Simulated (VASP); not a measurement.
# LuSb (rocksalt type) (Fm-3m) in VASP: a series of runs

The runs below take LuSb (rocksalt type) through single point, with PBEsol.

Program: VASP 6.6.1. These are calculated values, not measurements. Logs are shortened: lines on timing, memory, paths and dates and some standing lists are left out, and cuts for length are marked.

### Step 1. The cell of the first run

It takes space group Fm-3m (No. 225, cubic). The conventional cell has a = 5.472 Å, b = 5.472 Å, c = 5.472 Å, α = 90.00°, β = 90.00°, γ = 90.00°. Within 3.6 Å of Lu (site symmetry m-3m) lie 6 Sb at 2.74 Å. Within 3.6 Å of Sb (site symmetry m-3m) lie 6 Lu at 2.74 Å.

### Step 2. Single point, PBEsol (volume scaled by 0.76)

Input file INCAR:

```
SYSTEM = LuSb
PREC = Accurate ; ENCUT = 520
EDIFF = 1E-6 ; ISMEAR = -1
SIGMA = 0.1 ; LREAL = .FALSE.
LASPH = .TRUE. ; NELM = 60
ALGO = Normal ; ISIF = 2
LWAVE = .FALSE. ; LCHARG = .TRUE.
GGA = PS ; LELF = .TRUE.
LVHAR = .TRUE. ; NBANDS = 22
```

Input file KPOINTS:

```
Automatic mesh
0
G
  12 12 12
  0 0 0
```

Input file POSCAR:

```
LuSb
1.0
    0.0000000000      2.7360922158      2.7360922158
    2.7360922158      0.0000000000      2.7360922158
    2.7360922158      2.7360922158      0.0000000000
Lu Sb
1 1
Direct
    0.0000000000      0.0000000000      0.0000000000
    0.5000000000      0.5000000000      0.5000000000
```

Potentials or basis: VASP PAW PBE potentials, release 64 (Lu, Sb).

Run with:

```console
$ cat potpaw_PBE.64/Lu/POTCAR potpaw_PBE.64/Sb/POTCAR > POTCAR
$ mpirun -np 1 vasp_std > vasp.out
```

OUTCAR:

```text
SYSTEM = LuSb
   PREC = Accurate
   ENCUT = 520
   EDIFF = 1E-6
   ISMEAR = -1
   LREAL = .FALSE.
   LASPH = .TRUE.
   NELM = 60
   ISIF = 2
   GGA = PS

 ion  position               nearest neighbor table
   1  0.000  0.000  0.000-   2 2.74   2 2.74   2 2.74   2 2.74   2 2.74   2 2.74
   2  0.500  0.500  0.500-   1 2.74   1 2.74   1 2.74   1 2.74   1 2.74   1 2.74

  LATTYP: Found a face centered cubic cell.
 ALAT       =     5.4721844316

  Lattice vectors:

 A1 = (   0.0000000000,   2.7360922158,   2.7360922158)
 A2 = (   2.7360922158,   0.0000000000,   2.7360922158)
 A3 = (   2.7360922158,   2.7360922158,   0.0000000000)

Analysis of symmetry for initial positions (statically):
=====================================================================
 Subroutine PRICEL returns:
 Original cell was already a primitive cell.

 Routine SETGRP: Setting up the symmetry group for a
 face centered cubic supercell.

 Subroutine GETGRP returns: Found 48 space group operations
 (whereof 48 operations were pure point group operations)
 out of a pool of 48 trial point group operations.

The static configuration has the point symmetry O_h .

Analysis of symmetry for dynamics (positions and initial velocities):
=====================================================================
 Subroutine PRICEL returns:
 Original cell was already a primitive cell.

 Routine SETGRP: Setting up the symmetry group for a
 face centered cubic supercell.

 Subroutine GETGRP returns: Found 48 space group operations
 (whereof 48 operations were pure point group operations)
 out of a pool of 48 trial point group operations.

The dynamic configuration has the point symmetry O_h .

 Subroutine INISYM returns: Found 48 space group operations
 (whereof 48 operations are pure point group operations),
 and found     1 'primitive' translations

----------------------------------------------------------------------------------------

                                     Primitive cell

  volume of cell :      40.9659

  direct lattice vectors                    reciprocal lattice vectors
     0.000000000  2.736092216  2.736092216    -0.182742379  0.182742379  0.182742379
     2.736092216  0.000000000  2.736092216     0.182742379 -0.182742379  0.182742379
     2.736092216  2.736092216  0.000000000     0.182742379  0.182742379 -0.182742379

  length of vectors
     3.869418719  3.869418719  3.869418719     0.316519085  0.316519085  0.316519085

  position of ions in fractional coordinates (direct lattice)
     0.000000000  0.000000000  0.000000000
[... 70 lines left out ...]
   ISTART =      0    job   : 0-new  1-cont  2-samecut
   ICHARG =      2    charge: 1-file 2-atom 10-const
   ISPIN  =      1    spin polarized calculation?
   LNONCOLLINEAR =      F non collinear calculations
   LSORBIT =      F    spin-orbit coupling
   LASPH  =      T    aspherical Exc in radial PAW
   ENCUT  =  520.0 eV  38.22 Ry    6.18 a.u.   7.19  7.19  7.19*2*pi/ulx,y,z
   NELM   =     60;   NELMIN=  2; NELMDL= -5     # of ELM steps
   EDIFF  = 0.1E-05   stopping-criterion for ELM
   LREAL  =      F    real-space projection
   EDIFFG = 0.1E-04   stopping-criterion for IOM
   NSW    =      0    number of steps for IOM
   IBRION =     -1    ionic relax: 0-MD 1-quasi-New 2-CG
   NFREE  =      0    steps in history (QN), initial steepest desc. (CG)
   ISIF   =      2    stress and relaxation
   ISYM   =      2    0-nonsym 1-usesym 2-fastsym
   POTIM  = 0.5000    time-step for ionic-motion
   TEBEG  =    0.0;   TEEND  =   0.0 temperature during run
   PSTRESS=    0.0 pullay stress
   NELECT =      30.0000    total number of electrons
   NUPDOWN=      -1.0000    fix difference up-down
   EMIN   =  10.00;   EMAX   =-10.00  energy-range for DOS
   EFERMI =   0.00;   METHOD = LEGACY
   ISMEAR =    -1;   SIGMA  =   0.10  broadening in eV -4-tet -1-fermi 0-gaus
   EFERMI_NEDOS =   21; number of points for ismear=-14 and -15
   IALGO  =     38    algorithm
   IMIX   =      4    mixing-type and parameters
     AMIX     =   0.40;   BMIX     =  1.00
     AMIX_MAG =   1.60;   BMIX_MAG =  1.00
  volume/ion in A,a.u.               =      20.48       138.23
  Fermi-wavevector in a.u.,A,eV,Ry     =   1.475620  2.788517 29.626064  2.177454
  Thomas-Fermi vector in A             =   2.590247
   LORBIT       =      0    0 simple, 1 ext, 2 COOP (PROOUT), +10 PAW based schemes
   GGA     = PS    functional components
   LHFCALC =     F    Hartree Fock is set to
   AEXX    =    0.0000 exact exchange contribution
   IVDW    =     0    specifies the selected vdW correction
   LEPSILON=     F    determine dielectric tensor
   LRPA    =     F    only Hartree local field effects (RPA)
 non-spin polarized calculation
  energy-cutoff  :      520.00
  volume of cell :       40.97
 maximum number of plane-waves:      1124
 NGX is ok and might be reduce to    30
   NGX = 15   NGY = 15   NGZ = 15

 number of electron      30.0000007 magnetization

 Free energy of the ion-electron system (eV)
  ---------------------------------------------------
  ext. energy  EPLUGINS =         0.00000000
  ---------------------------------------------------
  free energy    TOTEN  =       -10.49513830 eV

  energy without entropy =      -10.48310470  energy(sigma->0) =      -10.48912150

 E-fermi :   7.4154     XC(G=0): -11.9918

 val. band max:        7.3833818707   @ k =  -0.0833   0.0833   0.0000
 cond. band min:       7.4275108797   @ k =   0.0833   0.0833   0.0000
 fundamental gap:      0.0441290090
 Fermi energy:         7.4154196437

 k-point     1 :       0.0000    0.0000    0.0000
  band No.  band energies     occupation
      1     -48.2250      2.00000
      2     -18.9789      2.00000
      3     -18.9789      2.00000
      4     -18.9789      2.00000
      5      -4.4725      2.00000
      6       2.7684      2.00000
[... 589 lines left out ...]
     21      14.9893      0.00000
     22      18.2340      0.00000

 [... further k-points ...]
[... 5 lines left out ...]
  --------------------------------------------------------------------------------------
  -------------------------------------------------------------------------------------
  Total        8.3222160      8.3222160      8.3222160      0.0000000      0.0000000      0.0000000
  in kB      325.4823035    325.4823035    325.4823035      0.0000000      0.0000000      0.0000000
  external PRESSURE =     325.4823035 kB  Pullay stress =       0.0000000 kB

 VOLUME and BASIS-vectors are now :
 -----------------------------------------------------------------------------
  energy-cutoff  :      520.00
  volume of cell :       40.97
      direct lattice vectors                 reciprocal lattice vectors
     0.000000000  2.736092216  2.736092216    -0.182742379  0.182742379  0.182742379
     2.736092216  0.000000000  2.736092216     0.182742379 -0.182742379  0.182742379
     2.736092216  2.736092216  0.000000000     0.182742379  0.182742379 -0.182742379

 POSITION                                       TOTAL-FORCE (eV/Angst)
 -----------------------------------------------------------------------------------
      0.00000      0.00000      0.00000         0.000000      0.000000      0.000000
      2.73609      2.73609      2.73609        -0.000000     -0.000000     -0.000000
 -----------------------------------------------------------------------------------
    total drift:                               -0.000000      0.000000      0.000000

  FREE ENERGIE OF THE ION-ELECTRON SYSTEM (eV)
  ---------------------------------------------------
  free  energy   TOTEN  =       -10.4951383023 eV

  energy  without entropy=      -10.4831047029  energy(sigma->0) =      -10.48912150
```

OSZICAR:

```text
N       E                     dE             d eps       ncg     rms          rms(c)
DAV:   1     0.130176089419E+03    0.13018E+03   -0.11590E+04  4186   0.420E+03
DAV:   2    -0.315456399194E-01   -0.13021E+03   -0.12463E+03  3618   0.471E+02
DAV:   3    -0.102996598945E+02   -0.10268E+02   -0.10138E+02  3664   0.829E+01
DAV:   4    -0.107202073984E+02   -0.42055E+00   -0.41900E+00  4500   0.152E+01
DAV:   5    -0.107312211117E+02   -0.11014E-01   -0.11012E-01  4028   0.234E+00    0.646E+00
DAV:   6    -0.105312943469E+02    0.19993E+00   -0.57546E-01  5232   0.285E+01    0.361E+00
DAV:   7    -0.104979427728E+02    0.33352E-01   -0.12361E-01  4858   0.363E+00    0.136E+00
DAV:   8    -0.104951229325E+02    0.28198E-02   -0.14367E-02  5372   0.910E-01    0.275E-01
DAV:   9    -0.104951243146E+02   -0.13821E-05   -0.76953E-04  4540   0.294E-01    0.930E-02
DAV:  10    -0.104951448627E+02   -0.20548E-04   -0.13568E-04  4662   0.223E-01    0.387E-02
DAV:  11    -0.104951382059E+02    0.66569E-05   -0.21308E-05  4638   0.755E-02    0.982E-03
DAV:  12    -0.104951383023E+02   -0.96460E-07   -0.23603E-06  3734   0.122E-02
   1 F= -.10495138E+02 E0= -.10489122E+02  d E =-.120336E-01
```

Wall time 40 s (1 thread of Intel Xeon Platinum 8488C (Sapphire Rapids), shared host); peak memory 0.23 GiB.

What came out:

```yaml
Free_energy: -10.4951 eV
Pressure: 32.5 GPa
Band_gap_on_the_k_mesh: zero (band 15 reaches 8.44 eV, above the bottom of band 16 at 6.93 eV)
```

Caveat: the PAW data sets were made with another functional, which shifts forces and pressure a little; spin-orbit coupling is left out, which moves the levels of the heavy elements.

(Part 1 of 2 ends here.)
